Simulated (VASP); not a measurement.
Computed with PBE GGA, VASP's PBE PAW potentials (set 64) (plane waves; VASP 6.6.1).

VASP ran on this input.

File POSCAR:
```
BeS(110) slab
1
    4.8774940563     0.0000000000     0.0000000000
    0.0000000000     3.4489090980    -0.0000000000
   -0.0000000000    -0.0000000000    25.3698096030
Be S
6 6
Direct
  0.0000000000   0.0000000000   0.6699320000
  0.5000000000   0.5000000000   0.6019590000
  0.0000000000   0.0000000000   0.5339860000
  0.5000000000   0.5000000000   0.4660140000
  0.0000000000   0.0000000000   0.3980410000
  0.5000000000   0.5000000000   0.3300680000
  0.2500000000   0.0000000000   0.6019590000
  0.7500000000   0.5000000000   0.6699320000
  0.2500000000   0.0000000000   0.4660140000
  0.7500000000   0.5000000000   0.5339860000
  0.2500000000   0.0000000000   0.3300680000
  0.7500000000   0.5000000000   0.3980410000
```

INCAR:
```
SYSTEM = BeS(110) slab
PREC = Normal
ENCUT = 400
EDIFF = 1E-5
NELM = 100
ALGO = Normal
LREAL = .FALSE.
LASPH = .TRUE.
ISMEAR = 0
SIGMA = 0.05
GGA = PE
LWAVE = .TRUE.
LCHARG = .FALSE.
NELMIN = 4
LDIPOL = .TRUE.
IDIPOL = 3
DIPOL = 0.5 0.5 0.5
IBRION = 2
ISIF = 2
NSW = 50
EDIFFG = -0.03
```

File KPOINTS:
```
K-points
0
G
4 6 1
0 0 0
```

POTCAR, in this order: Be S (PBE.64 set). Program: vasp_std.

The run wrote:

**OSZICAR**
```
...
   4 F= -.58618838E+02 E0= -.58618838E+02  d E =-.157057E+00
       N       E                     dE             d eps       ncg     rms          rms(c)
DAV:   1    -0.586707932456E+02   -0.51949E-01   -0.11550E+01   744   0.148E+01    0.259E+00
DAV:   2    -0.587211991382E+02   -0.50406E-01   -0.66889E-01   952   0.404E+00    0.859E-01
DAV:   3    -0.587196621242E+02    0.15370E-02   -0.22956E-02   945   0.831E-01    0.714E-01
DAV:   4    -0.587196284960E+02    0.33628E-04   -0.36543E-03   920   0.285E-01    0.455E-01
DAV:   5    -0.587203171870E+02   -0.68869E-03   -0.21006E-03   921   0.228E-01    0.122E-01
DAV:   6    -0.587205299349E+02   -0.21275E-03   -0.67451E-04  1032   0.123E-01    0.108E-01
DAV:   7    -0.587205157061E+02    0.14229E-04   -0.13236E-04   905   0.503E-02    0.582E-02
DAV:   8    -0.587205248728E+02   -0.91667E-05   -0.33722E-05   840   0.255E-02
   5 F= -.58720525E+02 E0= -.58720525E+02  d E =-.258744E+00
       N       E                     dE             d eps       ncg     rms          rms(c)
DAV:   1    -0.587401608343E+02   -0.19645E-01   -0.26111E+00   744   0.701E+00    0.128E+00
DAV:   2    -0.587544799089E+02   -0.14319E-01   -0.15723E-01   920   0.196E+00    0.429E-01
DAV:   3    -0.587540741187E+02    0.40579E-03   -0.32899E-03   968   0.353E-01    0.325E-01
DAV:   4    -0.587539956791E+02    0.78440E-04   -0.19318E-03   928   0.229E-01    0.168E-01
DAV:   5    -0.587541392556E+02   -0.14358E-03   -0.61173E-04   912   0.121E-01    0.636E-02
DAV:   6    -0.587541501059E+02   -0.10850E-04   -0.19006E-05   640   0.254E-02    0.457E-02
DAV:   7    -0.587541551729E+02   -0.50670E-05   -0.30858E-05   744   0.243E-02
   6 F= -.58754155E+02 E0= -.58754155E+02  d E =-.336303E-01
       N       E                     dE             d eps       ncg     rms          rms(c)
DAV:   1    -0.587549824653E+02   -0.83236E-03   -0.31990E-01   744   0.246E+00    0.437E-01
DAV:   2    -0.587567546276E+02   -0.17722E-02   -0.19442E-02   928   0.689E-01    0.145E-01
DAV:   3    -0.587566993096E+02    0.55318E-04   -0.40112E-04   984   0.123E-01    0.109E-01
DAV:   4    -0.587566923491E+02    0.69606E-05   -0.23079E-04   928   0.793E-02    0.568E-02
DAV:   5    -0.587567111246E+02   -0.18776E-04   -0.70782E-05   912   0.416E-02    0.218E-02
DAV:   6    -0.587567136043E+02   -0.24797E-05   -0.25682E-06   624   0.931E-03
   7 F= -.58756714E+02 E0= -.58756714E+02  d E =-.361887E-01
       N       E                     dE             d eps       ncg     rms          rms(c)
DAV:   1    -0.587674938271E+02   -0.10783E-01   -0.50048E-01   744   0.328E+00    0.528E-01
DAV:   2    -0.587695174152E+02   -0.20236E-02   -0.23794E-02   920   0.779E-01    0.160E-01
DAV:   3    -0.587694779763E+02    0.39439E-04   -0.74843E-04   946   0.158E-01    0.118E-01
DAV:   4    -0.587694839285E+02   -0.59522E-05   -0.23121E-04   960   0.720E-02    0.672E-02
DAV:   5    -0.587695246778E+02   -0.40749E-04   -0.77386E-05   905   0.440E-02    0.154E-02
DAV:   6    -0.587695333300E+02   -0.86522E-05   -0.95672E-06   624   0.170E-02
   8 F= -.58769533E+02 E0= -.58769533E+02  d E =-.128197E-01
       N       E                     dE             d eps       ncg     rms          rms(c)
DAV:   1    -0.587710032714E+02   -0.14786E-02   -0.18846E-01   744   0.201E+00    0.334E-01
DAV:   2    -0.587717801882E+02   -0.77692E-03   -0.90497E-03   920   0.479E-01    0.930E-02
DAV:   3    -0.587717704248E+02    0.97634E-05   -0.28623E-04   939   0.978E-02    0.692E-02
DAV:   4    -0.587717769818E+02   -0.65570E-05   -0.85847E-05   920   0.439E-02
   9 F= -.58771777E+02 E0= -.58771777E+02  d E =-.150634E-01
       N       E                     dE             d eps       ncg     rms          rms(c)
DAV:   1    -0.587731399081E+02   -0.13695E-02   -0.84072E-01   758   0.407E+00    0.699E-01
DAV:   2    -0.587779663373E+02   -0.48264E-02   -0.56485E-02   920   0.116E+00    0.261E-01
DAV:   3    -0.587777560486E+02    0.21029E-03   -0.10651E-03   928   0.202E-01    0.191E-01
DAV:   4    -0.587776334302E+02    0.12262E-03   -0.62734E-04   920   0.119E-01    0.104E-01
DAV:   5    -0.587776535533E+02   -0.20123E-04   -0.17405E-04   912   0.634E-02    0.368E-02
DAV:   6    -0.587776609237E+02   -0.73704E-05   -0.19445E-05   640   0.245E-02
  10 F= -.58777661E+02 E0= -.58777661E+02  d E =-.588394E-02
       N       E                     dE             d eps       ncg     rms          rms(c)
DAV:   1    -0.587776549596E+02   -0.14063E-05   -0.14993E-03   870   0.174E-01    0.354E-02
DAV:   2    -0.587776707172E+02   -0.15758E-04   -0.14091E-04   920   0.554E-02    0.959E-03
DAV:   3    -0.587776730764E+02   -0.23592E-05   -0.26858E-06   610   0.106E-02    0.687E-03
DAV:   4    -0.587776788734E+02   -0.57970E-05   -0.29460E-06   603   0.835E-03
  11 F= -.58777679E+02 E0= -.58777679E+02  d E =-.590189E-02
       N       E                     dE             d eps       ncg     rms          rms(c)
DAV:   1    -0.587772615599E+02    0.41152E-03   -0.63608E-01   772   0.334E+00    0.563E-01
DAV:   2    -0.587805839989E+02   -0.33224E-02   -0.38752E-02   912   0.954E-01    0.216E-01
DAV:   3    -0.587803759138E+02    0.20809E-03   -0.72867E-04   952   0.176E-01    0.162E-01
DAV:   4    -0.587802646697E+02    0.11124E-03   -0.60894E-04   920   0.135E-01    0.868E-02
DAV:   5    -0.587802900201E+02   -0.25350E-04   -0.21518E-04   905   0.699E-02    0.307E-02
DAV:   6    -0.587802910685E+02   -0.10484E-05   -0.44165E-06   624   0.119E-02
  12 F= -.58780291E+02 E0= -.58780291E+02  d E =-.261220E-02
       N       E                     dE             d eps       ncg     rms          rms(c)
DAV:   1    -0.587801899198E+02    0.10010E-03   -0.38493E-02   772   0.823E-01    0.127E-01
DAV:   2    -0.587804010961E+02   -0.21118E-03   -0.24094E-03   912   0.236E-01    0.587E-02
DAV:   3    -0.587803903736E+02    0.10723E-04   -0.44299E-05   856   0.435E-02    0.442E-02
DAV:   4    -0.587803843197E+02    0.60539E-05   -0.39753E-05   816   0.356E-02
  13 F= -.58780384E+02 E0= -.58780384E+02  d E =-.270545E-02
       N       E                     dE             d eps       ncg     rms          rms(c)
DAV:   1    -0.587811817447E+02   -0.79137E-03   -0.15734E-01   758   0.172E+00    0.264E-01
DAV:   2    -0.587819509917E+02   -0.76925E-03   -0.95231E-03   968   0.462E-01    0.114E-01
DAV:   3    -0.587819210852E+02    0.29907E-04   -0.24792E-04   921   0.887E-02    0.770E-02
DAV:   4    -0.587819082710E+02    0.12814E-04   -0.52995E-05   888   0.333E-02    0.513E-02
DAV:   5    -0.587819092932E+02   -0.10221E-05   -0.28464E-05   696   0.262E-02
  14 F= -.58781909E+02 E0= -.58781909E+02  d E =-.152497E-02
       N       E                     dE             d eps       ncg     rms          rms(c)
DAV:   1    -0.587818517172E+02    0.56554E-04   -0.68548E-02   758   0.113E+00    0.182E-01
DAV:   2    -0.587821868555E+02   -0.33514E-03   -0.42228E-03  1000   0.306E-01    0.718E-02
DAV:   3    -0.587821731292E+02    0.13726E-04   -0.10885E-04   905   0.579E-02    0.472E-02
DAV:   4    -0.587821692070E+02    0.39222E-05   -0.23537E-05   672   0.227E-02
  15 F= -.58782169E+02 E0= -.58782169E+02  d E =-.178489E-02
       N       E                     dE             d eps       ncg     rms          rms(c)
DAV:   1    -0.587821077983E+02    0.65331E-04   -0.12612E-01   744   0.150E+00    0.243E-01
DAV:   2    -0.587827881632E+02   -0.68036E-03   -0.77751E-03   952   0.421E-01    0.997E-02
DAV:   3    -0.587827608402E+02    0.27323E-04   -0.13814E-04   930   0.709E-02    0.712E-02
DAV:   4    -0.587827479718E+02    0.12868E-04   -0.74351E-05   912   0.414E-02    0.425E-02
DAV:   5    -0.587827521022E+02   -0.41303E-05   -0.20883E-05   657   0.223E-02
  16 F= -.58782752E+02 E0= -.58782752E+02  d E =-.582895E-03
```

OUTCAR:
```
------------------------ aborting loop because EDIFF is reached ----------------------------------------
  FORCE on cell =-STRESS in cart. coord.  units (eV):
  Direction    XX          YY          ZZ          XY          YZ          ZX
  --------------------------------------------------------------------------------------
  Total       -0.4906060     -1.5177436     -0.2258822      0.0000000      0.0000000      0.0000000
  in kB       -1.8418225     -5.6978798     -0.8480021      0.0000000      0.0000000      0.0000000
  external PRESSURE =      -2.7959014 kB  Pullay stress =       0.0000000 kB
  volume of cell :      426.77
      direct lattice vectors                 reciprocal lattice vectors
     4.877494056  0.000000000  0.000000000     0.205023315  0.000000000  0.000000000
     0.000000000  3.448909098  0.000000000     0.000000000  0.289946755  0.000000000
     0.000000000  0.000000000 25.369809603     0.000000000  0.000000000  0.039416930
 POSITION                                       TOTAL-FORCE (eV/Angst)
 -----------------------------------------------------------------------------------
      4.61090      0.00000     16.60593        -0.002351      0.000000     -0.001484
      2.50887      1.72445     15.34195        -0.010433      0.000000      0.007586
      0.06583      0.00000     13.52492        -0.016081      0.000000      0.017035
      2.50457      1.72445     11.84489        -0.016081      0.000000     -0.017035
      0.07012      0.00000     10.02786        -0.010433      0.000000     -0.007586
      2.17215      1.72445      8.76388        -0.002351      0.000000      0.001484
      1.28491      0.00000     15.27324         0.010686      0.000000     -0.011519
      3.66764      1.72445     17.09569         0.015919      0.000000     -0.018753
      1.27497      0.00000     11.80629         0.002260      0.000000     -0.002487
      3.71372      1.72445     13.56352         0.002260      0.000000      0.002487
      1.22889      0.00000      8.27412         0.015919      0.000000      0.018753
      3.72366      1.72445     10.09657         0.010686      0.000000      0.011519
 -----------------------------------------------------------------------------------
    total drift:                               -0.001769     -0.000000      0.000001
  FREE ENERGIE OF THE ION-ELECTRON SYSTEM (eV)
  ---------------------------------------------------
  free  energy   TOTEN  =       -58.7827521022 eV

  energy  without entropy=      -58.7827521022  energy(sigma->0) =      -58.78275210

 reached required accuracy - stopping structural energy minimisation
```
(Selected blocks of OUTCAR.)

**CONTCAR**
```
BeS(110) slab
   1.00000000000000
     4.8774940562999998    0.0000000000000000    0.0000000000000000
     0.0000000000000000    3.4489090980000001    0.0000000000000000
     0.0000000000000000    0.0000000000000000   25.3698096030000002
  Be              S
     6     6
Direct
     0.9453422676507054    0.0000000000000000    0.6545549416701868
     0.5143760629089528    0.5000000000000000    0.6047326577229903
     0.0134961245038070    0.0000000000000000    0.5331109802579922
     0.5134961245038068    0.5000000000000000    0.4668890197420080
     0.0143760629089529    0.0000000000000000    0.3952673422770098
     0.4453422676507052    0.5000000000000000    0.3454450583298130
     0.2634362613702559    0.0000000000000000    0.6020243210041212
     0.7519510534151009    0.5000000000000000    0.6738597340792247
     0.2613982301511781    0.0000000000000000    0.4653676048436279
     0.7613982301511779    0.5000000000000000    0.5346323951563722
     0.2519510534151009    0.0000000000000000    0.3261402659207751
     0.7634362613702561    0.5000000000000000    0.3979756789958787
```

The cell is a thin slab with vacuum, built from BeS (zinc blende): (110) face.
